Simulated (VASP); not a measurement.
```
SrTe
1.0
    0.00000     3.36179     3.36179
    3.36179     0.00000     3.36179
    3.36179     3.36179     0.00000
Sr Te
1 1
Direct
  0.00000   0.00000   0.00000
  0.50000   0.50000   0.50000
```

These are PBE GGA, VASP's PBE PAW potentials (set 64) (plane waves; VASP) values and carry that method's errors. Run with 480 eV cut-off, 6×6×6 Γ-centred mesh, Gaussian smearing of 0.050 eV, potentials Sr_sv Te.

Energy and stress use the plane-wave basis of the starting cell.

The ions, cell shape and volume at an external pressure of 15.0 GPa are relaxed. Predict the relaxed structure.

```
SrTe
1.0
    0.00000     3.07761     3.07761
    3.07761     0.00000     3.07761
    3.07761     3.07761     0.00000
Sr Te
1 1
Direct
  0.00000   0.00000   0.00000
  0.50000   0.50000   0.50000
```
Space group Fm-3m (225), at a tolerance of 0.03 Å.

How do energy and volume change from the first to the last step?

The energy (σ→0) changes by +329.8 meV/atom and the volume by -23.3 %, in 7 ionic steps.

```json
[
 {"step": "1", "E(σ→0) (eV)": "-8.2678", "max force (eV/Å)": "0.000", "pressure (GPa)": "0.01", "volume (Å³)": "75.99"},
 {"step": "2", "E(σ→0) (eV)": "-4.5711", "max force (eV/Å)": "0.000", "pressure (GPa)": "57.98", "volume (Å³)": "43.22"},
 {"step": "3", "E(σ→0) (eV)": "-7.7005", "max force (eV/Å)": "0.000", "pressure (GPa)": "13.50", "volume (Å³)": "59.34"},
 {"step": "4", "E(σ→0) (eV)": "-7.6293", "max force (eV/Å)": "0.000", "pressure (GPa)": "14.66", "volume (Å³)": "58.53"},
 {"step": "5", "E(σ→0) (eV)": "-7.5996", "max force (eV/Å)": "0.000", "pressure (GPa)": "15.14", "volume (Å³)": "58.21"},
 {"step": "6", "E(σ→0) (eV)": "-7.6179", "max force (eV/Å)": "0.000", "pressure (GPa)": "14.85", "volume (Å³)": "58.40"},
 {"step": "7", "E(σ→0) (eV)": "-7.6082", "max force (eV/Å)": "0.000", "pressure (GPa)": "15.00", "volume (Å³)": "58.30"}
]
```

The compound is SrTe in the rock salt structure. This run relaxes it under an external pressure of 15 GPa. Symmetry was kept, so distortions that lower it aren't found. Nor is the change to the CsCl structure, which SrTe undergoes below this pressure in experiment: the rock salt cell here is a metastable one.
